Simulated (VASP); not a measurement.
A 63-atom supercell of MgO (rock salt) holds N on the O site with a neighbouring Mg vacancy in charge state +0. It is relaxed twice, with the total moment held at 1 and at 3 μB. Level of theory: PBE GGA, VASP's PBE PAW potentials (set 64) (plane waves; VASP). Settings: PREC = Normal, LREAL = Auto, ISYM = 0, EDIFF = 1E-5, 400 eV cut-off, 1×1×1 Γ-centred mesh, Gaussian smearing of 0.050 eV, potentials Mg O N.

The supercell is sampled at Γ alone, which is coarse: total energies, pressure and levels can be off, energies of defects by several tenths of an eV.

Question: Which spin state lies lower, and by how much?

Answer: The state with 3 μB lies lower, by 0.21 eV.

The cell is a supercell with a defect, built from MgO (rock salt).
